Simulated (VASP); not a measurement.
All values below come from PBE GGA, VASP's PBE PAW potentials (set 64) (plane waves; VASP).

The input files of a VASP run:

INCAR:
```
SYSTEM = TiPbO3
PREC = Accurate
ENCUT = 400
EDIFF = 1E-6
NELM = 100
ALGO = Normal
LREAL = .FALSE.
LASPH = .TRUE.
ISMEAR = 0
SIGMA = 0.01
GGA = PE
LMAXMIX = 4
LWAVE = .FALSE.
LCHARG = .FALSE.
ISIF = 2
```

File POSCAR:
```
TiPbO3
1
    3.9690500000     0.0000000000     0.0000000000
    0.0000000000     3.9690500000     0.0000000000
    0.0000000000     0.0000000000     3.9690500000
Ti Pb O
1 1 3
Direct
  0.5000000000   0.5000000000   0.5000000000
  0.0000000000   0.0000000000   0.0000000000
  0.5000000000   0.0000000000   0.5000000000
  0.0000000000   0.5000000000   0.5000000000
  0.5000000000   0.5000000000   0.0000000000
```

KPOINTS:
```
Regular mesh
0
gamma
  6 6 6
```

POTCAR, in this order: Ti_sv Pb_d O (PBE.64 set). Program: vasp_std.

The run wrote:

### OUTCAR
```
 ion  position               nearest neighbor table
   1  0.500  0.500  0.500-   3 1.98   4 1.98   5 1.98   5 1.98   3 1.98   4 1.98   2 3.44   2 3.44
                             2 3.44   2 3.44   2 3.44   2 3.44   2 3.44   2 3.44
   2  0.000  0.000  0.000-   3 2.81   4 2.81   5 2.81   3 2.81   4 2.81   4 2.81   5 2.81   4 2.81
                             3 2.81   5 2.81   3 2.81   5 2.81   1 3.44   1 3.44   1 3.44   1 3.44
   3  0.500  0.000  0.500-   1 1.98   1 1.98   2 2.81   2 2.81   2 2.81   2 2.81
   4  0.000  0.500  0.500-   1 1.98   1 1.98   2 2.81   2 2.81   2 2.81   2 2.81
   5  0.500  0.500  0.000-   1 1.98   1 1.98   2 2.81   2 2.81   2 2.81   2 2.81
  LATTYP: Found a simple cubic cell.
 ALAT       =     3.9690500000
 Subroutine PRICEL returns:
 Original cell was already a primitive cell.
 Subroutine GETGRP returns: Found 48 space group operations
The static configuration has the point symmetry O_h .
The dynamic configuration has the point symmetry O_h .
 Subroutine INISYM returns: Found 48 space group operations
 Subroutine IBZKPT returns following result:
 Found     20 irreducible k-points:

 Following reciprocal coordinates:
            Coordinates               Weight
  0.000000  0.000000  0.000000      1.000000
  0.166667  0.000000  0.000000      6.000000
  0.333333  0.000000  0.000000      6.000000
  0.500000  0.000000  0.000000      3.000000
  0.166667  0.166667  0.000000     12.000000
  0.333333  0.166667  0.000000     24.000000
  0.500000  0.166667  0.000000     12.000000
  0.333333  0.333333  0.000000     12.000000
  0.500000  0.333333  0.000000     12.000000
  0.500000  0.500000  0.000000      3.000000
  0.166667  0.166667  0.166667      8.000000
  0.333333  0.166667  0.166667     24.000000
  0.500000  0.166667  0.166667     12.000000
  0.333333  0.333333  0.166667     24.000000
  0.500000  0.333333  0.166667     24.000000
  0.500000  0.500000  0.166667      6.000000
  0.333333  0.333333  0.333333      8.000000
  0.500000  0.333333  0.333333     12.000000
  0.500000  0.500000  0.333333      6.000000
...
```

**OSZICAR**
```
       N       E                     dE             d eps       ncg     rms          rms(c)
DAV:   1     0.528034848698E+03    0.52803E+03   -0.19551E+04  1042   0.174E+03
DAV:   2     0.324865049274E+02   -0.49555E+03   -0.48339E+03  1128   0.514E+02
DAV:   3    -0.447639169513E+02   -0.77250E+02   -0.76046E+02  1606   0.198E+02
DAV:   4    -0.482739823692E+02   -0.35101E+01   -0.35048E+01  1496   0.400E+01
DAV:   5    -0.484607207244E+02   -0.18674E+00   -0.18668E+00  1544   0.666E+00    0.234E+01
DAV:   6    -0.380503674985E+02    0.10410E+02   -0.75066E+01  1558   0.722E+01    0.959E+00
DAV:   7    -0.379557102073E+02    0.94657E-01   -0.16559E+01  1334   0.277E+01    0.653E+00
DAV:   8    -0.377782974926E+02    0.17741E+00   -0.10041E+00  1190   0.903E+00    0.306E+00
DAV:   9    -0.377779974472E+02    0.30005E-03   -0.42440E-01  1516   0.521E+00    0.121E+00
DAV:  10    -0.377660071980E+02    0.11990E-01   -0.15346E-01  1296   0.338E+00    0.392E-01
DAV:  11    -0.377646357968E+02    0.13714E-02   -0.22052E-02  1586   0.117E+00    0.149E-01
DAV:  12    -0.377646016592E+02    0.34138E-04   -0.44793E-03  1528   0.600E-01    0.914E-02
DAV:  13    -0.377644646909E+02    0.13697E-03   -0.10139E-03  1268   0.312E-01    0.817E-03
DAV:  14    -0.377644690414E+02   -0.43505E-05   -0.46874E-05  1468   0.530E-02    0.806E-03
DAV:  15    -0.377644670038E+02    0.20376E-05   -0.11393E-05  1314   0.402E-02    0.198E-03
DAV:  16    -0.377644670120E+02   -0.81727E-08   -0.11420E-06   704   0.772E-03
   1 F= -.37764467E+02 E0= -.37764467E+02  d E =-.113880E-54
```

OUTCAR:
```
------------------------ aborting loop because EDIFF is reached ----------------------------------------
  FORCE on cell =-STRESS in cart. coord.  units (eV):
  Direction    XX          YY          ZZ          XY          YZ          ZX
  --------------------------------------------------------------------------------------
  Total       -1.9518003     -1.9518003     -1.9518003      0.0000000     -0.0000000      0.0000000
  in kB      -50.0133858    -50.0133858    -50.0133858      0.0000000     -0.0000000      0.0000000
  external PRESSURE =     -50.0133858 kB  Pullay stress =       0.0000000 kB
  volume of cell :       62.53
      direct lattice vectors                 reciprocal lattice vectors
     3.969050000  0.000000000  0.000000000     0.251949459  0.000000000  0.000000000
     0.000000000  3.969050000  0.000000000     0.000000000  0.251949459  0.000000000
     0.000000000  0.000000000  3.969050000     0.000000000  0.000000000  0.251949459
 POSITION                                       TOTAL-FORCE (eV/Angst)
 -----------------------------------------------------------------------------------
      1.98453      1.98453      1.98453         0.000000      0.000000      0.000000
      0.00000      0.00000      0.00000         0.000000      0.000000      0.000000
      1.98453      0.00000      1.98453         0.000000      0.000000      0.000000
      0.00000      1.98453      1.98453         0.000000      0.000000      0.000000
      1.98453      1.98453      0.00000         0.000000      0.000000      0.000000
 -----------------------------------------------------------------------------------
    total drift:                                0.000000      0.000000      0.000000
  FREE ENERGIE OF THE ION-ELECTRON SYSTEM (eV)
  ---------------------------------------------------
  free  energy   TOTEN  =       -37.7644670120 eV

  energy  without entropy=      -37.7644670120  energy(sigma->0) =      -37.76446701
```
(Selected blocks of OUTCAR.)

At this cut-off the stress carries a Pulay error, which pulls relaxed volumes low.

The structure comes from a computed database's TiPbO3 entry (Pm-3m); how it stands against other phases isn't given here. The cell was not relaxed at this level.
